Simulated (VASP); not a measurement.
# NiBi (Fd-3m) in VASP: further runs

Runs on NiBi. Level: r2SCAN. Tasks: single point.

Program: VASP 6.6.1. These are calculated values, not measurements. Logs are shortened: lines on timing, memory, paths and dates and some standing lists are left out, and cuts for length are marked.

## Step 1: The cell of the first run

It takes space group Fd-3m (No. 227, cubic). The conventional cell has a = 6.838 Å, b = 6.838 Å, c = 6.838 Å, α = 90.00°, β = 90.00°, γ = 90.00°. Ni (site symmetry -43m) has 4 Ni at 2.96 Å and 10 Bi at 2.96 to 3.42 Å within 3.9 Å. Bi (site symmetry -43m) has 10 Ni at 2.96 to 3.42 Å and 4 Bi at 2.96 Å within 3.9 Å.

## Step 2: Single point, r2SCAN, collinear spin, ferromagnetic start

File POSCAR:

```
NiBi
1.0
    0.0000000000      3.4188539480      3.4188539480
    3.4188539480      0.0000000000      3.4188539480
    3.4188539480      3.4188539480      0.0000000000
Ni Bi
2 2
Direct
    0.5000000000      0.5000000000      0.5000000000
    0.7500000000      0.7500000000      0.7500000000
    0.0000000000      0.0000000000      0.0000000000
    0.2500000000      0.2500000000      0.2500000000
```

File INCAR.step1:

```
SYSTEM = NiBi
ALGO = Normal
EDIFF = 1E-4
ENCUT = 520
GGA = PE
ISMEAR = 0
ISPIN = 2
LASPH = .TRUE.
LCHARG = .FALSE.
LMAXMIX = 4
LREAL = .FALSE.
LWAVE = .TRUE.
MAGMOM = 2 2 0 0
NBANDS = 37
NELM = 150
PREC = Accurate
SIGMA = 0.1
```

File INCAR.step2:

```
SYSTEM = NiBi
ALGO = Normal
EDIFF = 1E-6
ENCUT = 520
ISIF = 2
ISMEAR = 0
ISPIN = 2
ISTART = 1
LASPH = .TRUE.
LCHARG = .TRUE.
LELF = .TRUE.
LMAXMIX = 4
LMIXTAU = .TRUE.
LORBIT = 11
LREAL = .FALSE.
LVHAR = .TRUE.
LWAVE = .FALSE.
MAGMOM = 2 2 0 0
METAGGA = R2SCAN
NBANDS = 37
NELM = 150
PREC = Accurate
SIGMA = 0.1
```

File KPOINTS:

```
k-points
0
G
  4 4 4
  0 0 0
```

Potentials or basis: VASP PAW PBE potentials, release 64 (Ni, Bi_d).

On the command line:

```console
$ cat potpaw_PBE.64/Ni/POTCAR potpaw_PBE.64/Bi_d/POTCAR > POTCAR
$ cp INCAR.step1 INCAR
$ mpirun -np 1 vasp_std > vasp.out
$ cp INCAR.step2 INCAR
$ mpirun -np 1 vasp_std > vasp.out
```

OUTCAR:

```text
SYSTEM = NiBi
   EDIFF = 1E-6
   ENCUT = 520
   ISIF = 2
   ISMEAR = 0
   ISPIN = 2
   ISTART = 1
   LASPH = .TRUE.
   LORBIT = 11
   LREAL = .FALSE.
   METAGGA = R2SCAN
   NELM = 150
   PREC = Accurate

 ion  position               nearest neighbor table
   1  0.500  0.500  0.500-   4 2.96   4 2.96   4 2.96   2 2.96   2 2.96   2 2.96   4 2.96   2 2.96
                             3 3.42   3 3.42   3 3.42   3 3.42   3 3.42   3 3.42
   2  0.750  0.750  0.750-   1 2.96   1 2.96   1 2.96   3 2.96   3 2.96   3 2.96   3 2.96   1 2.96
                             4 3.42   4 3.42   4 3.42   4 3.42   4 3.42   4 3.42
   3  0.000  0.000  0.000-   2 2.96   2 2.96   2 2.96   4 2.96   4 2.96   4 2.96   4 2.96   2 2.96
                             1 3.42   1 3.42   1 3.42   1 3.42   1 3.42   1 3.42
   4  0.250  0.250  0.250-   3 2.96   3 2.96   3 2.96   1 2.96   1 2.96   1 2.96   3 2.96   1 2.96
                             2 3.42   2 3.42   2 3.42   2 3.42   2 3.42   2 3.42

  LATTYP: Found a face centered cubic cell.
 ALAT       =     6.8377078960

  Lattice vectors:

 A1 = (   0.0000000000,   3.4188539480,   3.4188539480)
 A2 = (   3.4188539480,   0.0000000000,   3.4188539480)
 A3 = (   3.4188539480,   3.4188539480,   0.0000000000)

Analysis of symmetry for initial positions (statically):
=====================================================================
 Subroutine PRICEL returns:
 Original cell was already a primitive cell.

 Routine SETGRP: Setting up the symmetry group for a
 face centered cubic supercell.

 Subroutine GETGRP returns: Found 48 space group operations
 (whereof 24 operations were pure point group operations)
 out of a pool of 48 trial point group operations.

The static configuration has the point symmetry T_d .
 The point group associated with its full space group is O_h .

Analysis of symmetry for dynamics (positions and initial velocities):
=====================================================================
 Subroutine PRICEL returns:
 Original cell was already a primitive cell.

 Routine SETGRP: Setting up the symmetry group for a
 face centered cubic supercell.

 Subroutine GETGRP returns: Found 48 space group operations
 (whereof 24 operations were pure point group operations)
 out of a pool of 48 trial point group operations.

The dynamic configuration has the point symmetry T_d .
 The point group associated with its full space group is O_h .

Analysis of structural, dynamic, and magnetic symmetry:
=====================================================================
 Subroutine PRICEL returns:
 Original cell was already a primitive cell.

 Routine SETGRP: Setting up the symmetry group for a
 face centered cubic supercell.

 Subroutine GETGRP returns: Found 48 space group operations
 (whereof 24 operations were pure point group operations)
 out of a pool of 48 trial point group operations.

The overall configuration has the point symmetry T_d .
 The point group associated with its full space group is O_h .

 Subroutine INISYM returns: Found 48 space group operations
 (whereof 24 operations are pure point group operations),
 and found     1 'primitive' translations

----------------------------------------------------------------------------------------

                                     Primitive cell

  volume of cell :      79.9230

  direct lattice vectors                    reciprocal lattice vectors
     0.000000000  3.418853948  3.418853948    -0.146247838  0.146247838  0.146247838
     3.418853948  0.000000000  3.418853948     0.146247838 -0.146247838  0.146247838
     3.418853948  3.418853948  0.000000000     0.146247838  0.146247838 -0.146247838

  length of vectors
     4.834989621  4.834989621  4.834989621     0.253308687  0.253308687  0.253308687

  position of ions in fractional coordinates (direct lattice)
     0.500000000  0.500000000  0.500000000
     0.750000000  0.750000000  0.750000000
     0.000000000  0.000000000  0.000000000
     0.250000000  0.250000000  0.250000000

  ion indices of the primitive-cell ions
   primitive index   ion index
                 1           1
                 2           2
                 3           3
                 4           4

----------------------------------------------------------------------------------------

 KPOINTS: k-points

Automatic generation of k-mesh.
 Grid dimensions read from file:
 generate k-points for:    4    4    4

 Generating k-lattice:

  Cartesian coordinates                     Fractional coordinates (reciprocal lattice)
    -0.036561960  0.036561960  0.036561960     0.250000000  0.000000000  0.000000000
     0.036561960 -0.036561960  0.036561960     0.000000000  0.250000000  0.000000000
     0.036561960  0.036561960 -0.036561960     0.000000000  0.000000000  0.250000000

  Length of vectors
     0.063327172  0.063327172  0.063327172

  Shift w.r.t. Gamma in fractional coordinates (k-lattice)
     0.000000000  0.000000000  0.000000000

 Subroutine IBZKPT returns following result:
 ===========================================

 Found      8 irreducible k-points:

 Following reciprocal coordinates:
            Coordinates               Weight
  0.000000  0.000000  0.000000      1.000000
  0.250000  0.000000  0.000000      8.000000
  0.500000  0.000000  0.000000      4.000000
  0.250000  0.250000  0.000000      6.000000
  0.500000  0.250000  0.000000     24.000000
 -0.250000  0.250000  0.000000     12.000000
  0.500000  0.500000  0.000000      3.000000
 -0.250000  0.500000  0.250000      6.000000
   k-points           NKPTS =      8   k-points in BZ     NKDIM =      8   number of bands    NBANDS=     37
   number of dos      NEDOS =    301   number of ions     NIONS =      4
   total plane-waves  NPLWV =  46656
   dimension x,y,z NGX =    36 NGY =   36 NGZ =   36
   dimension x,y,z NGXF=    72 NGYF=   72 NGZF=   72
   ions per type =               2   2
   NGX,Y,Z   is equivalent  to a cutoff of  12.38, 12.38, 12.38 a.u.
   NGXF,Y,Z  is equivalent  to a cutoff of  24.76, 24.76, 24.76 a.u.
 SYSTEM =  NiBi
   PREC   = accura    normal or accurate (medium, high low for compatibility)
   ISTART =      1    job   : 0-new  1-cont  2-samecut
   ICHARG =      0    charge: 1-file 2-atom 10-const
   ISPIN  =      2    spin polarized calculation?
   LNONCOLLINEAR =      F non collinear calculations
   LSORBIT =      F    spin-orbit coupling
   LASPH  =      T    aspherical Exc in radial PAW
   ENCUT  =  520.0 eV  38.22 Ry    6.18 a.u.   8.99  8.99  8.99*2*pi/ulx,y,z
   NELM   =    150;   NELMIN=  2; NELMDL=  0     # of ELM steps
   EDIFF  = 0.1E-05   stopping-criterion for ELM
   LREAL  =      F    real-space projection
[... 7 lines left out ...]
   TEBEG  =    0.0;   TEEND  =   0.0 temperature during run
   PSTRESS=    0.0 pullay stress
   NELECT =      50.0000    total number of electrons
   NUPDOWN=      -1.0000    fix difference up-down
   EMIN   =  10.00;   EMAX   =-10.00  energy-range for DOS
   EFERMI =   0.00;   METHOD = LEGACY
   ISMEAR =     0;   SIGMA  =   0.10  broadening in eV -4-tet -1-fermi 0-gaus
   EFERMI_NEDOS =   21; number of points for ismear=-14 and -15
   IALGO  =     38    algorithm
   IMIX   =      4    mixing-type and parameters
     AMIX     =   0.40;   BMIX     =  1.00
     AMIX_MAG =   1.60;   BMIX_MAG =  1.00
  volume/ion in A,a.u.               =      19.98       134.84
  Fermi-wavevector in a.u.,A,eV,Ry     =   1.400149  2.645898 26.673099  1.960418
  Thomas-Fermi vector in A             =   2.523138
   LORBIT       =     11    0 simple, 1 ext, 2 COOP (PROOUT), +10 PAW based schemes
   METAGGA = R2SCAN    functional components
   LHFCALC =     F    Hartree Fock is set to
   AEXX    =    0.0000 exact exchange contribution
   IVDW    =     0    specifies the selected vdW correction
   LEPSILON=     F    determine dielectric tensor
   LRPA    =     F    only Hartree local field effects (RPA)
 spin polarized calculation
 Gauss-broadening in eV      SIGMA  =   0.10
  energy-cutoff  :      520.00
  volume of cell :       79.92
 maximum number of plane-waves:      2180
   NGX = 17   NGY = 17   NGZ = 17

 number of electron      49.9999968 magnetization      -0.0009268

 Free energy of the ion-electron system (eV)
  ---------------------------------------------------
  ext. energy  EPLUGINS =         0.00000000
  ---------------------------------------------------
  free energy    TOTEN  =      -137.60910635 eV

  energy without entropy =     -137.59996322  energy(sigma->0) =     -137.60453479

 E-fermi :   9.0369     XC(G=0): -12.2418

 val. band max:        9.0285351307   @ k =   0.5000   0.0000   0.0000
 cond. band min:       9.2748066298   @ k =  -0.2500   0.5000   0.2500
 fundamental gap:      0.2462714991
 Fermi energy:         9.0368621094

 spin component 1

 k-point     1 :       0.0000    0.0000    0.0000
  band No.  band energies     occupation
      1     -15.2253      1.00000
      2     -15.2253      1.00000
      3     -15.2253      1.00000
      4     -15.1373      1.00000
      5     -15.1373      1.00000
      6     -14.8379      1.00000
[... 29 lines left out ...]
     36      23.5582      0.00000
     37      23.5582      0.00000

 k-point     2 :       0.2500    0.0000    0.0000
  band No.  band energies     occupation
      1     -15.2497      1.00000
      2     -15.2497      1.00000
      3     -15.2129      1.00000
      4     -15.0990      1.00000
      5     -15.0990      1.00000
      6     -14.8728      1.00000
[... 29 lines left out ...]
     36      19.3336      0.00000
     37      20.1588      0.00000
[... 198 lines left out ...]
     36      18.3545      0.00000
     37      19.0655      0.00000

 k-point     8 :      -0.2500    0.5000    0.2500
  band No.  band energies     occupation
      1     -15.2956      1.00000
      2     -15.2956      1.00000
      3     -15.0735      1.00000
      4     -15.0735      1.00000
      5     -14.9862      1.00000
      6     -14.9862      1.00000
[... 29 lines left out ...]
     36      18.4944      0.00000
     37      22.1376      0.00000
 Fermi energy:         9.0368621094

 spin component 2

 k-point     1 :       0.0000    0.0000    0.0000
  band No.  band energies     occupation
      1     -15.2253      1.00000
      2     -15.2253      1.00000
      3     -15.2253      1.00000
      4     -15.1373      1.00000
      5     -15.1373      1.00000
      6     -14.8379      1.00000
[... 29 lines left out ...]
     36      23.5583      0.00000
     37      23.5583      0.00000

 k-point     2 :       0.2500    0.0000    0.0000
  band No.  band energies     occupation
      1     -15.2497      1.00000
      2     -15.2497      1.00000
      3     -15.2129      1.00000
      4     -15.0990      1.00000
      5     -15.0990      1.00000
      6     -14.8728      1.00000
[... 29 lines left out ...]
     36      19.3337      0.00000
     37      20.1589      0.00000
[... 198 lines left out ...]
     36      18.3547      0.00000
     37      19.0657      0.00000

 k-point     8 :      -0.2500    0.5000    0.2500
  band No.  band energies     occupation
      1     -15.2956      1.00000
      2     -15.2956      1.00000
      3     -15.0734      1.00000
      4     -15.0734      1.00000
      5     -14.9862      1.00000
      6     -14.9862      1.00000
[... 29 lines left out ...]
     36      18.4945      0.00000
     37      22.1377      0.00000

------------------------ aborting loop because EDIFF is reached ----------------------------------------

  FORCE on cell =-STRESS in cart. coord.  units (eV):
  Direction    XX          YY          ZZ          XY          YZ          ZX
  --------------------------------------------------------------------------------------
  -------------------------------------------------------------------------------------
  Total        0.5228113      0.5228113      0.5228113     -0.0000000      0.0000000     -0.0000000
  in kB       10.4805469     10.4805469     10.4805469     -0.0000000      0.0000000     -0.0000000
  external PRESSURE =      10.4805469 kB  Pullay stress =       0.0000000 kB

 VOLUME and BASIS-vectors are now :
 -----------------------------------------------------------------------------
  energy-cutoff  :      520.00
  volume of cell :       79.92
      direct lattice vectors                 reciprocal lattice vectors
     0.000000000  3.418853948  3.418853948    -0.146247838  0.146247838  0.146247838
     3.418853948  0.000000000  3.418853948     0.146247838 -0.146247838  0.146247838
     3.418853948  3.418853948  0.000000000     0.146247838  0.146247838 -0.146247838

 POSITION                                       TOTAL-FORCE (eV/Angst)
 -----------------------------------------------------------------------------------
      3.41885      3.41885      3.41885         0.000000      0.000000      0.000000
      5.12828      5.12828      5.12828        -0.000000     -0.000000     -0.000000
      0.00000      0.00000      0.00000        -0.000000      0.000000     -0.000000
      1.70943      1.70943      1.70943        -0.000000     -0.000000     -0.000000
 -----------------------------------------------------------------------------------
    total drift:                                0.000000      0.000000      0.000000

  FREE ENERGIE OF THE ION-ELECTRON SYSTEM (eV)
  ---------------------------------------------------
  free  energy   TOTEN  =      -137.6091063458 eV

  energy  without entropy=     -137.5999632245  energy(sigma->0) =     -137.60453479

 total charge

# of ion       s       p       d       tot
------------------------------------------
    1        0.342   0.209   8.497   9.048
    2        0.342   0.209   8.497   9.048
    3        1.506   1.384   9.960  12.850
    4        1.506   1.384   9.960  12.850
--------------------------------------------------
tot          3.696   3.186  36.914  43.795

 magnetization (x)

# of ion       s       p       d       tot
------------------------------------------
    1        0.000   0.000  -0.001  -0.001
    2        0.000   0.000  -0.001  -0.001
    3        0.000   0.000   0.000   0.000
    4        0.000   0.000   0.000   0.000
--------------------------------------------------
tot          0.000   0.000  -0.001  -0.001
```

Wall time 2 min (1 thread of Intel Xeon Platinum 8488C (Sapphire Rapids), shared host); peak memory 0.27 GiB.

What came out:

```yaml
Free_energy: -137.6091 eV
Pressure: 1.0 GPa
Band_gap_on_the_k_mesh: zero (filled and empty bands overlap)
Net_moment: 0.00 μB per cell
Valence_electrons_inside_the_program's_atomic_spheres: Ni 9.05; Bi 12.85
```

Levels at points of the mesh, in eV from the Fermi level:
Spin up:
```csv
k point,band 21,band 22,band 23,band 24,band 25,band 26,band 27,band 28,band 29,band 30
"(0.00, 0.00, 0.00)",-0.81,-0.70,-0.70,-0.34,-0.34,-0.34,1.19,1.19,1.19,3.79
"(0.50, 0.00, 0.00)",-0.90,-0.90,-0.69,-0.01,-0.01,0.46,0.46,1.71,3.81,4.52
"(0.50, 0.50, 0.00)",-1.08,-1.08,-0.87,-0.87,-0.37,-0.37,4.76,4.76,5.20,5.20
```
Spin down:
```
           k point  band 21  band 22  band 23  band 24  band 25  band 26  band 27  band 28  band 29  band 30
(0.00, 0.00, 0.00)    -0.81    -0.71    -0.71    -0.34    -0.34    -0.34     1.19     1.19     1.19     3.79
(0.50, 0.00, 0.00)    -0.90    -0.90    -0.69    -0.01    -0.01     0.46     0.46     1.71     3.81     4.52
(0.50, 0.50, 0.00)    -1.08    -1.08    -0.87    -0.87    -0.37    -0.37     4.76     4.76     5.20     5.20
```

Caveat: the k points lie up to 0.40 Å⁻¹ apart, too coarse for converged energies and pressures of a metal; the PAW data sets were made with another functional, which shifts forces and pressure a little; spin-orbit coupling is left out, which moves the levels of the heavy elements.

## Step 3: Single point, r2SCAN

This run uses another cell than the first one, of 20.31 Å³/atom.

File POSCAR:

```
NiBi
1.0
    0.0000000000      3.4377056170      3.4377056170
    3.4377056170      0.0000000000      3.4377056170
    3.4377056170      3.4377056170      0.0000000000
Ni Bi
2 2
Direct
    0.5000000000      0.5000000000      0.5000000000
    0.7500000000      0.7500000000      0.7500000000
    0.0000000000      0.0000000000      0.0000000000
    0.2500000000      0.2500000000      0.2500000000
```

File INCAR.step1:

```
ALGO = Normal ; EDIFF = 1E-4
ENCUT = 520 ; GGA = PE
ISMEAR = 0 ; LASPH = T
LCHARG = F ; LREAL = F
LWAVE = T ; NBANDS = 33
NELM = 100 ; PREC = Accurate
SIGMA = 0.1
```

File INCAR.step2:

```
ALGO = Normal ; EDIFF = 1E-6
ENCUT = 520 ; ISIF = 2
ISMEAR = 0 ; ISTART = 1
LASPH = T ; LCHARG = F
LMIXTAU = T ; LREAL = F
LWAVE = F ; METAGGA = R2SCAN
NBANDS = 33 ; NELM = 100
PREC = Accurate ; SIGMA = 0.1
```

File KPOINTS:

```
k-points
0
Gamma
  12 12 12
```

Potentials or basis: VASP PAW PBE potentials, release 64 (Ni, Bi_d).

On the command line:

```console
$ cat potpaw_PBE.64/Ni/POTCAR potpaw_PBE.64/Bi_d/POTCAR > POTCAR
$ cp INCAR.step1 INCAR
$ mpirun -np 1 vasp_std > vasp.out
$ cp INCAR.step2 INCAR
$ mpirun -np 1 vasp_std > vasp.out
```

It took 6.3 min on 1 thread of Intel Xeon Platinum 8488C (Sapphire Rapids), shared host; peak memory 0.32 GiB.

Results (log left out):

```
Free energy            : -137.6048 eV
Pressure               : 0.0 GPa
Band gap on the k mesh : zero (bands 25 and 26 overlap by 0.63 eV)
```

Levels at points of the mesh, in eV from the Fermi level:
| k point | band 23 | band 24 | band 25 | band 26 | band 27 | band 28 |
| --- | --- | --- | --- | --- | --- | --- |
| (0.00, 0.00, 0.00) | -0.59 | -0.19 | -0.19 | -0.19 | 1.33 | 1.33 |
| (0.50, 0.00, 0.00) | -0.56 | 0.11 | 0.11 | 0.65 | 0.65 | 1.86 |
| (0.50, 0.50, 0.00) | -0.73 | -0.73 | -0.25 | -0.25 | 4.90 | 4.90 |

Caveat: the PAW data sets were made with another functional, which shifts forces and pressure a little; spin-orbit coupling is left out, which moves the levels of the heavy elements. Spin polarisation is off, so any magnetic state and its effect on volume and gap are missing.
